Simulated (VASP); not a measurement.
All values below come from MS2 meta-GGA, VASP's PBE PAW potentials (set 64) (plane waves; VASP 6.6.1).

A VASP calculation is set up with these files.

File KPOINTS:
```
Automatic mesh
0
Gamma
6 6 6
0 0 0
```

INCAR:
```
ALGO = Normal
EDIFF = 1E-6
EDIFFG = -0.01
ENCUT = 520
IBRION = 2
ISIF = 3
ISMEAR = 0
LASPH = .TRUE.
LCHARG = .FALSE.
LMAXMIX = 4
LMIXTAU = .TRUE.
LREAL = .FALSE.
LWAVE = .FALSE.
METAGGA = MS2
NELM = 100
NSW = 60
PREC = Accurate
SIGMA = 0.05
SYSTEM = Sn
```

**POSCAR**
```
Sn
1
    0.0000000000     3.2445000000     3.2445000000
    3.2445000000     0.0000000000     3.2445000000
    3.2445000000     3.2445000000     0.0000000000
Sn
2
Direct
  0.0000000000   0.0000000000   0.0000000000
  0.2500000000   0.2500000000   0.2500000000
```

POTCAR, in this order: Sn_d (PBE.64 set). Program: vasp_std.

Output

File OSZICAR:
```
       N       E                     dE             d eps       ncg     rms          rms(c)
DAV:   1     0.187753757741E+03    0.18775E+03   -0.13540E+04   576   0.197E+03
DAV:   2     0.376100838544E+01   -0.18399E+03   -0.18208E+03   578   0.403E+02
DAV:   3    -0.123454263713E+02   -0.16106E+02   -0.15985E+02   656   0.133E+02
DAV:   4    -0.128466659948E+02   -0.50124E+00   -0.49982E+00   682   0.253E+01
DAV:   5    -0.128659737954E+02   -0.19308E-01   -0.19305E-01   778   0.465E+00    0.816E+00
DAV:   6    -0.465912865844E+00    0.12400E+02   -0.11494E+01   590   0.556E+01    0.390E+00
DAV:   7    -0.117148013866E+01   -0.70557E+00   -0.40099E+00   606   0.325E+01    0.239E+00
DAV:   8    -0.618190460539E+00    0.55329E+00   -0.59535E-01   576   0.818E+00    0.120E+00
DAV:   9    -0.675862079375E+00   -0.57672E-01   -0.15980E-01   576   0.364E+00    0.325E-01
DAV:  10    -0.600332414208E+00    0.75530E-01   -0.10733E-01   576   0.340E+00    0.125E-01
DAV:  11    -0.597890559318E+00    0.24419E-02   -0.68886E-02   584   0.309E+00    0.194E-01
DAV:  12    -0.602012650120E+00   -0.41221E-02   -0.21244E-02   582   0.168E+00    0.403E-02
DAV:  13    -0.601737557394E+00    0.27509E-03   -0.11425E-03   636   0.401E-01    0.444E-02
DAV:  14    -0.601772854171E+00   -0.35297E-04   -0.15914E-04   590   0.136E-01    0.887E-03
DAV:  15    -0.601609183223E+00    0.16367E-03   -0.29853E-05   608   0.707E-02    0.538E-03
DAV:  16    -0.601658997671E+00   -0.49814E-04   -0.62010E-06   468   0.309E-02    0.383E-03
DAV:  17    -0.601535404075E+00    0.12359E-03   -0.56381E-05   598   0.805E-02    0.733E-03
DAV:  18    -0.601541005442E+00   -0.56014E-05   -0.10155E-06   466   0.986E-03    0.503E-03
DAV:  19    -0.601543585783E+00   -0.25803E-05   -0.21572E-07   294   0.505E-03    0.382E-03
DAV:  20    -0.601542803292E+00    0.78249E-06   -0.13686E-07   288   0.506E-03
   1 F= -.60154280E+00 E0= -.60117240E+00  d E =-.601543E+00
       N       E                     dE             d eps       ncg     rms          rms(c)
DAV:   1    -0.809800623123E+00   -0.20826E+00   -0.45213E+00   626   0.388E+01    0.235E+00
DAV:   2    -0.645464114114E+00    0.16434E+00   -0.34013E-01   712   0.107E+01    0.988E-01
DAV:   3    -0.606790976052E+00    0.38673E-01   -0.76274E-02   730   0.381E+00    0.222E-01
DAV:   4    -0.608276864202E+00   -0.14859E-02   -0.96162E-02   578   0.414E+00    0.199E-01
DAV:   5    -0.606167840610E+00    0.21090E-02   -0.89433E-03   578   0.147E+00    0.921E-02
DAV:   6    -0.605951412706E+00    0.21643E-03   -0.33167E-04   740   0.223E-01    0.803E-02
DAV:   7    -0.605476039519E+00    0.47537E-03   -0.22840E-04   576   0.244E-01    0.522E-02
DAV:   8    -0.605318151076E+00    0.15789E-03   -0.50557E-04   576   0.322E-01    0.118E-02
DAV:   9    -0.605084379600E+00    0.23377E-03   -0.95583E-05   704   0.149E-01    0.117E-02
DAV:  10    -0.605151887998E+00   -0.67508E-04   -0.18956E-05   616   0.639E-02    0.791E-03
DAV:  11    -0.605139070231E+00    0.12818E-04   -0.11002E-05   576   0.402E-02    0.392E-03
DAV:  12    -0.605132322978E+00    0.67473E-05   -0.62665E-07   312   0.124E-02    0.270E-03
DAV:  13    -0.605132171555E+00    0.15142E-06   -0.55286E-07   290   0.115E-02
   2 F= -.60513217E+00 E0= -.60476340E+00  d E =-.358937E-02
       N       E                     dE             d eps       ncg     rms          rms(c)
DAV:   1    -0.613761806761E+00   -0.86295E-02   -0.17431E-01   626   0.734E+00    0.473E-01
DAV:   2    -0.606693394169E+00    0.70684E-02   -0.13966E-02   712   0.217E+00    0.197E-01
DAV:   3    -0.605071817783E+00    0.16216E-02   -0.26824E-03   732   0.723E-01    0.446E-02
DAV:   4    -0.605266126206E+00   -0.19431E-03   -0.46583E-03   580   0.897E-01    0.451E-02
DAV:   5    -0.605233015389E+00    0.33111E-04   -0.54297E-04   576   0.322E-01    0.208E-02
DAV:   6    -0.605272052209E+00   -0.39037E-04   -0.35289E-05   592   0.757E-02    0.164E-02
DAV:   7    -0.605279789893E+00   -0.77377E-05   -0.32110E-06   546   0.241E-02    0.147E-02
DAV:   8    -0.605403283255E+00   -0.12349E-03   -0.10273E-04   576   0.146E-01    0.461E-03
DAV:   9    -0.605380529880E+00    0.22753E-04   -0.59155E-06   474   0.292E-02    0.196E-03
DAV:  10    -0.605378468540E+00    0.20613E-05   -0.37686E-07   294   0.838E-03    0.155E-03
DAV:  11    -0.605382675949E+00   -0.42074E-05   -0.10958E-07   288   0.466E-03    0.180E-03
DAV:  12    -0.605355057498E+00    0.27618E-04   -0.34550E-07   288   0.103E-02    0.393E-04
DAV:  13    -0.605354000482E+00    0.10570E-05   -0.80612E-08   288   0.487E-03    0.105E-04
DAV:  14    -0.605354658716E+00   -0.65823E-06   -0.19140E-08   288   0.270E-03
   3 F= -.60535466E+00 E0= -.60497353E+00  d E =-.381186E-02
       N       E                     dE             d eps       ncg     rms          rms(c)
DAV:   1    -0.606958936412E+00   -0.16049E-02   -0.33219E-02   626   0.322E+00    0.206E-01
DAV:   2    -0.605515283086E+00    0.14437E-02   -0.26553E-03   712   0.948E-01    0.858E-02
DAV:   3    -0.605168907294E+00    0.34638E-03   -0.51450E-04   732   0.316E-01    0.195E-02
DAV:   4    -0.605261366982E+00   -0.92460E-04   -0.86407E-04   580   0.389E-01    0.194E-02
DAV:   5    -0.605255773332E+00    0.55936E-05   -0.98653E-05   576   0.140E-01    0.892E-03
DAV:   6    -0.605272044027E+00   -0.16271E-04   -0.56789E-06   536   0.312E-02    0.704E-03
DAV:   7    -0.605276126743E+00   -0.40827E-05   -0.69191E-07   292   0.123E-02    0.622E-03
DAV:   8    -0.605318891362E+00   -0.42765E-04   -0.17663E-05   576   0.582E-02    0.442E-04
DAV:   9    -0.605316546413E+00    0.23449E-05   -0.62273E-07   324   0.101E-02    0.698E-04
DAV:  10    -0.605313836183E+00    0.27102E-05   -0.11243E-07   288   0.464E-03    0.541E-04
DAV:  11    -0.605308477725E+00    0.53585E-05   -0.33654E-07   288   0.110E-02    0.643E-04
DAV:  12    -0.605309567983E+00   -0.10903E-05   -0.16038E-07   288   0.640E-03    0.208E-04
DAV:  13    -0.605309569306E+00   -0.13238E-08   -0.13277E-08   288   0.164E-03
   4 F= -.60530957E+00 E0= -.60492468E+00  d E =-.376677E-02
```

OUTCAR:
```
------------------------ aborting loop because EDIFF is reached ----------------------------------------
  FORCE on cell =-STRESS in cart. coord.  units (eV):
  Direction    XX          YY          ZZ          XY          YZ          ZX
  --------------------------------------------------------------------------------------
  Total        0.0009216      0.0009216      0.0009216      0.0000000      0.0000000      0.0000000
  in kB        0.0212355      0.0212355      0.0212355      0.0000000      0.0000000      0.0000000
  external PRESSURE =       0.0212355 kB  Pullay stress =       0.0000000 kB
  volume of cell :       69.53
      direct lattice vectors                 reciprocal lattice vectors
     0.000000000  3.263729385  3.263729385    -0.153198976  0.153198976  0.153198976
     3.263729385 -0.000000000  3.263729385     0.153198976 -0.153198976  0.153198976
     3.263729385  3.263729385  0.000000000     0.153198976  0.153198976 -0.153198976
 POSITION                                       TOTAL-FORCE (eV/Angst)
 -----------------------------------------------------------------------------------
      0.00000      0.00000      0.00000        -0.000000     -0.000000     -0.000000
      1.63186      1.63186      1.63186         0.000000      0.000000      0.000000
 -----------------------------------------------------------------------------------
    total drift:                                0.000000      0.000000      0.000000
  FREE ENERGIE OF THE ION-ELECTRON SYSTEM (eV)
  ---------------------------------------------------
  free  energy   TOTEN  =        -0.6053095693 eV

  energy  without entropy=       -0.6045397906  energy(sigma->0) =       -0.60492468

 reached required accuracy - stopping structural energy minimisation
```
(Selected blocks of OUTCAR.)

CONTCAR:
```
Sn
   1.00000000000000
     0.0000000000000000    3.2637293852239293    3.2637293852239293
     3.2637293852239293   -0.0000000000000000    3.2637293852239293
     3.2637293852239293    3.2637293852239293    0.0000000000000000
  Sn
     2
Direct
     0.0000000000000000    0.0000000000000000    0.0000000000000000
     0.2500000000000000    0.2500000000000000    0.2500000000000000
```

The compound is Sn in the diamond structure, grey tin, stable below 13 °C. This run relaxes it. Symmetry was kept, so distortions that lower it aren't found.
